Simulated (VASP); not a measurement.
# Driving VASP from ASE on BiRh, part 2 of 3

Do ASE scripts that read BiRh from different structure formats give one answer, and do several routes find one equilibrium volume? All runs use PBEsol. Left out of this account: 1 further run (fields: a reference on another mesh). The start is a cell from a database of measured crystal structures.

VASP 6.6.1; PBEsol; plane waves and PAW (Bi_d, Rh_pv).

So far. Step 2 (Self-consistent run (PBEsol, through ASE)): The pressure is 0.11 GPa and the largest force 0.000 eV/Å. Step 3 (Total energy, forces and stress (PBEsol, through ASE)): The energy lies +1.90 meV an atom from the first script, on another mesh.

## (4) Full relaxation (PBEsol, through ASE)

The start need not lie at this functional's minimum. ISIF = 3 frees volume, shape and positions, and EDIFFG sets the threshold on forces and stress at which the search stops.

File run.py:

```python
import numpy as np
from ase.calculators.vasp import Vasp
from ase.io import read

atoms = read('BiRh.cif')

calc = Vasp(
    xc='pbesol',
    pp='PBE',
    prec='Accurate',
    encut=400,
    ediff=1e-06,
    nelm=100,
    ismear=-1,
    sigma=0.05,
    lreal=False,
    algo='Normal',
    nbands=37,
    lasph=True,
    lorbit=11,
    lwave=False,
    lcharg=False,
    kpar=4,
    ibrion=2,
    nsw=60,
    isif=3,
    ediffg=-0.01,
    pp_version='64',
    setups={'Bi': '_d', 'Rh': '_pv'},
    kpts=(9, 9, 6),
    gamma=True,
    txt='vasp.out',
)
atoms.calc = calc

print("energy (eV):", round(atoms.get_potential_energy(), 6))
print("Fermi level (eV):", round(calc.get_fermi_level(), 4))
print("forces (eV/A):")
print(np.round(atoms.get_forces(), 4))
print("stress (GPa, Voigt, tension positive):", np.round(atoms.get_stress() * 160.21766, 3))
print("cell (A, degrees):", np.round(atoms.cell.cellpar(), 4))
print("volume (A^3):", round(atoms.get_volume(), 4))
print("positions:")
print(np.round(atoms.get_scaled_positions(), 5))
```

File BiRh.cif:

```cif
data_BiRh
_cell_length_a 4.09400000
_cell_length_b 4.09400000
_cell_length_c 5.66300000
_cell_angle_alpha 90.00000000
_cell_angle_beta 90.00000000
_cell_angle_gamma 120.00000000
_space_group_name_H-M_alt 'P1'
_space_group_name_Hall 'P 1'
_space_group_IT_number 1
loop_
_space_group_symop_operation_xyz
'x,y,z'
loop_
_atom_site_label
_atom_site_type_symbol
_atom_site_symmetry_multiplicity
_atom_site_Wyckoff_symbol
_atom_site_fract_x
_atom_site_fract_y
_atom_site_fract_z
_atom_site_occupancy
Bi1 Bi 1 a 0.3333333333 0.6666666667 0.2500000000 1
Bi2 Bi 1 a 0.6666666667 0.3333333333 0.7500000000 1
Rh1 Rh 1 a 0.0000000000 0.0000000000 0.0000000000 1
Rh2 Rh 1 a 0.0000000000 0.0000000000 0.5000000000 1
```

Potentials, in the order of the species: Bi_d and Rh_pv (PBE family, release 64).

Run with:

```
export ASE_VASP_COMMAND="mpirun -np 4 vasp_std"
python run.py
```

Output:

```text
energy (eV): -25.525125
Fermi level (eV): 9.8079
forces (eV/A):
[[-0. -0.  0.]
 [ 0.  0.  0.]
 [-0. -0.  0.]
 [ 0. -0.  0.]]
stress (GPa, Voigt, tension positive): [ 0.015  0.015 -0.009  0.    -0.     0.   ]
cell (A, degrees): [  4.1087   4.1087   5.6287  90.      90.     120.    ]
volume (A^3): 82.289
positions:
[[0.33333 0.66667 0.25   ]
 [0.66667 0.33333 0.75   ]
 [0.      0.      0.     ]
 [0.      0.      0.5    ]]
```

Elapsed: 2.1 min, on 4 MPI ranks of Intel Xeon Platinum 8488C (Sapphire Rapids), shared host; peak memory 0.9 GiB.

ASE turned this into the INCAR:

```
ENCUT = 400.000000
SIGMA = 0.050000
EDIFF = 1.00e-06
EDIFFG = -1.00e-02
ALGO = Normal
GGA = PS
PREC = Accurate
IBRION = 2
ISIF = 3
ISMEAR = -1
KPAR = 4
LORBIT = 11
NBANDS = 37
NELM = 100
NSW = 60
LASPH = .TRUE.
LCHARG = .FALSE.
LWAVE = .FALSE.
LREAL = .FALSE.
```

The KPOINTS that ASE wrote:

```
KPOINTS created by Atomic Simulation Environment
0
Gamma
9 9 6
0 0 0
```

VASP's own log, vasp.out:

```text
[... set-up lines as in an earlier step ...]
 entering main loop
       N       E                     dE             d eps       ncg     rms          rms(c)
DAV:   1     0.710884067784E+03    0.71088E+03   -0.29259E+04  3696   0.177E+03
DAV:   2     0.371963571464E+02   -0.67369E+03   -0.65849E+03  3618   0.548E+02
DAV:   3    -0.233604038176E+02   -0.60557E+02   -0.58233E+02  3957   0.174E+02
DAV:   4    -0.258433095342E+02   -0.24829E+01   -0.24688E+01  3978   0.365E+01
DAV:   5    -0.259525893289E+02   -0.10928E+00   -0.10926E+00  4926   0.750E+00    0.943E+00
DAV:   6    -0.256349351821E+02    0.31765E+00   -0.65889E-01  3980   0.688E+00    0.435E+00
DAV:   7    -0.255612307992E+02    0.73704E-01   -0.25873E-01  4426   0.416E+00    0.226E+00
DAV:   8    -0.255355396330E+02    0.25691E-01   -0.12110E-01  4056   0.244E+00    0.308E-01
DAV:   9    -0.255342515363E+02    0.12881E-02   -0.11004E-02  4305   0.103E+00    0.652E-02
DAV:  10    -0.255341916960E+02    0.59840E-04   -0.41900E-04  4346   0.215E-01    0.301E-02
DAV:  11    -0.255342037840E+02   -0.12088E-04   -0.44840E-05  4610   0.449E-02    0.585E-03
DAV:  12    -0.255342031386E+02    0.64541E-06   -0.59204E-06  3740   0.203E-02
   1 F= -.25534203E+02 E0= -.25523067E+02  d E =-.255342E+02
 curvature:   0.00 expect dE= 0.000E+00 dE for cont linesearch  0.000E+00
 trial: gam= 0.00000 g(F)=  0.522E-46 g(S)=  0.297E-02 ort = 0.000E+00 (trialstep = 0.100E+01)
 search vector abs. value=  0.297E-02
 bond charge predicted
       N       E                     dE             d eps       ncg     rms          rms(c)
DAV:   1    -0.255606039945E+02   -0.26400E-01   -0.80999E-01  3877   0.638E+00    0.953E-01
DAV:   2    -0.255428483485E+02    0.17756E-01   -0.64561E-02  3800   0.211E+00    0.513E-01
DAV:   3    -0.255377951188E+02    0.50532E-02   -0.13137E-02  3990   0.954E-01    0.258E-01
DAV:   4    -0.255359719417E+02    0.18232E-02   -0.43567E-03  4390   0.547E-01    0.501E-02
DAV:   5    -0.255359717379E+02    0.20381E-06   -0.56798E-04  4116   0.177E-01    0.177E-02
DAV:   6    -0.255359696105E+02    0.21274E-05   -0.46057E-05  4658   0.476E-02    0.707E-03
DAV:   7    -0.255359704635E+02   -0.85298E-06   -0.56314E-06  3798   0.181E-02
   2 F= -.25535970E+02 E0= -.25524928E+02  d E =-.176732E-02
[...]
3 F= -.25536037E+02 E0= -.25525009E+02  d E =-.183351E-02
[...]
4 F= -.25536037E+02 E0= -.25525012E+02  d E =-.183385E-02
[...]
5 F= -.25535913E+02 E0= -.25524975E+02  d E =0.124433E-03
 trial-energy change:    0.000124  1 .order    0.000131   -0.000415    0.000677
 step:   0.4084(harm=  0.4000)  dis= 0.00000  next Energy=   -25.536118 (dE=-0.810E-04)
 bond charge predicted
       N       E                     dE             d eps       ncg     rms          rms(c)
DAV:   1    -0.255423463184E+02   -0.64341E-02   -0.12108E-01  3942   0.356E+00    0.563E-01
DAV:   2    -0.255378734572E+02    0.44729E-02   -0.33846E-02  3642   0.146E+00    0.246E-01
DAV:   3    -0.255362949928E+02    0.15785E-02   -0.46558E-03  3844   0.589E-01    0.815E-02
DAV:   4    -0.255361254849E+02    0.16951E-03   -0.92875E-04  4571   0.275E-01    0.195E-02
DAV:   5    -0.255361217243E+02    0.37605E-05   -0.72672E-05  4196   0.791E-02    0.143E-02
DAV:   6    -0.255361168889E+02    0.48354E-05   -0.13843E-05  4374   0.324E-02    0.238E-03
DAV:   7    -0.255361167975E+02    0.91459E-07   -0.98353E-07  2123   0.833E-03
   6 F= -.25536117E+02 E0= -.25525125E+02  d E =-.798078E-04
 curvature:  -0.23 expect dE=-0.403E-06 dE for cont linesearch -0.119E-09
 trial: gam=-0.02201 g(F)=  0.600E-48 g(S)=  0.175E-05 ort = 0.486E-06 (trialstep = 0.923E+00)
 search vector abs. value=  0.195E-05
 reached required accuracy - stopping structural energy minimisation
```

OUTCAR, selected parts (step 4):

```text
 Found     48 irreducible k-points:

   NELECT =      60.0000    total number of electrons

 E-fermi :   9.8079

 k-point     1 :       0.0000    0.0000    0.0000
  band No.  band energies     occupation
    ...
     24       7.0866      2.00000
     25       7.8123      2.00000
     26       7.8123      2.00000
     27       8.8590      2.00000
     28       8.8590      2.00000
     29      11.1113      0.00000
     30      11.1113      0.00000
     31      11.2419      0.00000
     32      13.1157      0.00000
     33      13.1669      0.00000
    ...

 k-point     2 :       0.1111   -0.0000    0.0000
  band No.  band energies     occupation
    ...
     24       7.0106      2.00000
     25       7.6300      2.00000
     26       7.8538      2.00000
     27       8.8298      2.00000
     28       8.8641      2.00000
     29      10.1373      0.00275
     30      10.8506      0.00000
     31      11.1520      0.00000
     32      12.5769      0.00000
     33      13.3093      0.00000
    ...

  Total       -0.0078746     -0.0078746      0.0045820      0.0000000      0.0000000      0.0000000
  in kB       -0.1533189     -0.1533189      0.0892124      0.0000000      0.0000000      0.0000000
  external PRESSURE =      -0.0724751 kB  Pullay stress =       0.0000000 kB

  energy-cutoff  :      400.00
  volume of cell :       82.29
      direct lattice vectors                 reciprocal lattice vectors
     4.108675812  0.000000000  0.000000000     0.243387419  0.140519792 -0.000000000
    -2.054337906  3.558217629 -0.000000000    -0.000000000  0.281039583  0.000000000
     0.000000000 -0.000000000  5.628690009    -0.000000000 -0.000000000  0.177661232

 POSITION                                       TOTAL-FORCE (eV/Angst)
 -----------------------------------------------------------------------------------
     -0.00000      2.37215      1.40717        -0.000000     -0.000000      0.000000
      2.05434      1.18607      4.22152         0.000000      0.000000      0.000000
      0.00000      0.00000      0.00000        -0.000000     -0.000000      0.000000
      0.00000     -0.00000      2.81435         0.000000     -0.000000      0.000000
 -----------------------------------------------------------------------------------
    total drift:                                0.000000     -0.000000      0.000000

  FREE ENERGIE OF THE ION-ELECTRON SYSTEM (eV)
  ---------------------------------------------------
  free  energy   TOTEN  =       -25.5361167975 eV

  energy  without entropy=      -25.5141341839  energy(sigma->0) =      -25.52512549

 reached required accuracy - stopping structural energy minimisation

 total charge
# of ion       s       p       d       tot
------------------------------------------
    1        1.441   1.449   9.983  12.872
    2        1.441   1.449   9.983  12.872
    3        0.343   6.211   7.357  13.910
    4        0.343   6.211   7.357  13.910
--------------------------------------------------
tot          3.567  15.320  34.679  53.565

[... 7 parts as in an earlier step ...]

[... 6 further parts left out ...]
```

The run keeps the 24 symmetry operations of its start, so it cannot find a distortion of lower symmetry.

Step by step:

```
step  energy less that of the first step (eV)  largest force (eV/Å)  pressure (GPa)  volume (Å³)
   1                                   0.0000                0.0000            0.11        82.20
   2                                  -0.0018                0.0000           -0.16        82.36
   3                                  -0.0018                0.0000           -0.18        82.40
   4                                  -0.0018                0.0000           -0.20        82.41
   5                                  -0.0017                0.0000            0.31        82.11
   6                                  -0.0019                0.0000           -0.01        82.29
```

```
conventional cell, symmetrised  before  after  change
                         a (Å)   4.094  4.109  +0.4 %
                         b (Å)   4.094  4.109  +0.4 %
                         c (Å)   5.663  5.629  -0.6 %
              volume (Å³/atom)   20.55  20.57  +0.1 %
```

Final coordinates:

```
Bi Rh
1.0
     4.10868    0.00000    0.00000
    -2.05434    3.55822    0.00000
     0.00000    0.00000    5.62869
Bi Rh
2 2
Direct
  0.33333 0.66667 0.25000
  0.66667 0.33333 0.75000
  0.00000 0.00000 0.00000
  0.00000 0.00000 0.50000
```

Numbers from this step:

```
irreducible k-points            : 48
free energy (TOTEN)             : -25.54 eV
energy at zero smearing         : -25.53 eV
Fermi energy                    : 9.808 eV
pressure                        : -0.007248 GPa
SCF cycles over all ionic steps : 44
```

It ends with forces that vanish by symmetry and a pressure of -0.01 GPa.

## (5) Energy against volume, from ASE (PBEsol)

An ASE loop scales the volume and fits the energies, which gives the bulk modulus from energies alone.

File run.py:

```python
import numpy as np
from ase.calculators.vasp import Vasp
from ase.io import read
from ase.eos import EquationOfState
from ase.units import GPa

atoms = read('BiRh.cif')

calc = Vasp(
    xc='pbesol',
    pp='PBE',
    prec='Accurate',
    encut=400,
    ediff=1e-06,
    nelm=100,
    ismear=-1,
    sigma=0.05,
    lreal=False,
    algo='Normal',
    nbands=37,
    lasph=True,
    lorbit=11,
    lwave=False,
    lcharg=False,
    kpar=4,
    isif=2,
    pp_version='64',
    setups={'Bi': '_d', 'Rh': '_pv'},
    kpts=(9, 9, 6),
    gamma=True,
    txt='vasp.out',
)
atoms.calc = calc

cell, volumes, energies = atoms.get_cell(), [], []
for x in [0.94, 0.96, 0.98, 1.0, 1.02, 1.04, 1.06]:
    atoms.set_cell(cell * x ** (1 / 3), scale_atoms=True)
    volumes.append(atoms.get_volume())
    energies.append(atoms.get_potential_energy())
    print(f"{x:.2f}  V = {volumes[-1]:.4f} A^3  E = {energies[-1]:.6f} eV")
v0, e0, b0 = EquationOfState(volumes, energies, eos="birchmurnaghan").fit()
print(f"V0 = {v0:.4f} A^3  E0 = {e0:.6f} eV  B0 = {b0 / GPa:.2f} GPa")
```

BiRh.cif is that of step 4.

Output:

```text
0.94  V = 77.2682 A^3  E = -25.362559 eV
0.96  V = 78.9122 A^3  E = -25.450240 eV
0.98  V = 80.5562 A^3  E = -25.502287 eV
1.00  V = 82.2002 A^3  E = -25.523067 eV
1.02  V = 83.8442 A^3  E = -25.516032 eV
1.04  V = 85.4882 A^3  E = -25.484399 eV
1.06  V = 87.1322 A^3  E = -25.430985 eV
V0 = 82.5776 A^3  E0 = -25.523787 eV  B0 = 132.09 GPa
```

The job ended after 3.5 min (4 MPI ranks; peak memory 0.9 GiB).

ASE turned this into the INCAR:

```
ENCUT = 400.000000
SIGMA = 0.050000
EDIFF = 1.00e-06
ALGO = Normal
GGA = PS
PREC = Accurate
ISIF = 2
ISMEAR = -1
KPAR = 4
LORBIT = 11
NBANDS = 37
NELM = 100
LASPH = .TRUE.
LCHARG = .FALSE.
LWAVE = .FALSE.
LREAL = .FALSE.
```

ASE turned this into the KPOINTS:

```
KPOINTS created by Atomic Simulation Environment
0
Gamma
9 9 6
0 0 0
```

vasp.out (the last of its runs):

```text
[banner, memory and clock lines left out]
running    4 mpi-ranks, on    1 nodes
 distrk:  each k-point on    1 cores,    4 groups
 distr:  one band on    1 cores,    1 groups

 POSCAR found type information on POSCAR BiRh
 POSCAR found :  2 types and       4 ions
 [... a notice as in an earlier step ...]

 LDA part: xc-table for (Slater+PW92), standard interpolation
 POSCAR, INCAR and KPOINTS ok, starting setup
 FFT: planning ... GRIDC
 FFT: planning ... GRID_SOFT
 FFT: planning ... GRID
 WAVECAR not read
 WARNING: random wavefunctions but no delay for mixing, default for NELMDL
 entering main loop
       N       E                     dE             d eps       ncg     rms          rms(c)
DAV:   1     0.694964313026E+03    0.69496E+03   -0.29274E+04  3728   0.174E+03
DAV:   2     0.356046112598E+02   -0.65936E+03   -0.64462E+03  3642   0.535E+02
DAV:   3    -0.233565194223E+02   -0.58961E+02   -0.56680E+02  3958   0.171E+02
DAV:   4    -0.257461267936E+02   -0.23896E+01   -0.23721E+01  4072   0.356E+01
DAV:   5    -0.258507476589E+02   -0.10462E+00   -0.10460E+00  4817   0.730E+00    0.800E+00
DAV:   6    -0.255400223113E+02    0.31073E+00   -0.69098E-01  3982   0.686E+00    0.358E+00
DAV:   7    -0.254727106186E+02    0.67312E-01   -0.26109E-01  4389   0.395E+00    0.217E+00
DAV:   8    -0.254443202022E+02    0.28390E-01   -0.13462E-01  4151   0.252E+00    0.320E-01
DAV:   9    -0.254431211172E+02    0.11991E-02   -0.10817E-02  4195   0.101E+00    0.699E-02
DAV:  10    -0.254430562641E+02    0.64853E-04   -0.42741E-04  4291   0.212E-01    0.310E-02
DAV:  11    -0.254430703644E+02   -0.14100E-04   -0.46268E-05  4631   0.446E-02    0.617E-03
DAV:  12    -0.254430698998E+02    0.46461E-06   -0.61941E-06  3763   0.206E-02
   1 F= -.25443070E+02 E0= -.25430985E+02  d E =-.241691E-01
```

OUTCAR, selected parts (step 5):

```text
   ENCUT  =  400.0 eV  29.40 Ry    5.42 a.u.   6.81  6.81  9.42*2*pi/ulx,y,z

   NELECT =      60.0000    total number of electrons

 E-fermi :   8.9445

 k-point     1 :       0.0000    0.0000    0.0000
  band No.  band energies     occupation
    ...
     24       6.5069      2.00000
     25       7.1239      2.00000
     26       7.1239      2.00000
     27       8.0639      2.00000
     28       8.0639      2.00000
     29      10.2053      0.00000
     30      10.2132      0.00000
     31      10.2132      0.00000
     32      12.0901      0.00000
     33      12.2857      0.00000
    ...

  Total       -3.3648691     -3.3648691     -4.1233318     -0.0000000     -0.0000000      0.0000000
  in kB      -61.8728361    -61.8728361    -75.8193627     -0.0000000     -0.0000000      0.0000000
  external PRESSURE =     -66.5216783 kB  Pullay stress =       0.0000000 kB

 POSITION                                       TOTAL-FORCE (eV/Angst)
 -----------------------------------------------------------------------------------
     -0.00000      2.41003      1.44352        -0.000000      0.000000      0.000000
      2.08715      1.20502      4.33055         0.000000     -0.000000      0.000000
      0.00000      0.00000      0.00000         0.000000      0.000000      0.000000
      0.00000      0.00000      2.88703         0.000000      0.000000      0.000000
 -----------------------------------------------------------------------------------
    total drift:                                0.000000     -0.000000      0.000000

  FREE ENERGIE OF THE ION-ELECTRON SYSTEM (eV)
  ---------------------------------------------------
  free  energy   TOTEN  =       -25.4430698998 eV

  energy  without entropy=      -25.4189007842  energy(sigma->0) =      -25.43098534

[... 4 parts as in an earlier step ...]

[... 12 further parts left out ...]
```

This step gave:

```
bulk modulus                  : 132.1 GPa
equilibrium volume of the fit : 20.64 Å³/atom
```

The fitted volume lies +0.35 % from the relaxed one.

[end of part 2 of 3]

[Lines on the potential files, build, host, timing and source positions are cut from VASP's logs without a mark.]

[Logs are printed without paths, hosts, clocks, repeated set-up lines and the standing remarks that a program may print on its own settings, such as how far it seeks lower states.]

[Hosts, paths, dates, database ids (printed as entryN), source tags and the programs' standing remarks are cut or masked in the printed files.]

[A measured line is paired with the nearest computed mode of its activity, which favours agreement.]

[In band tables of VASP the shares of atoms and orbitals are scaled to a sum of 1 inside the atoms' spheres.]
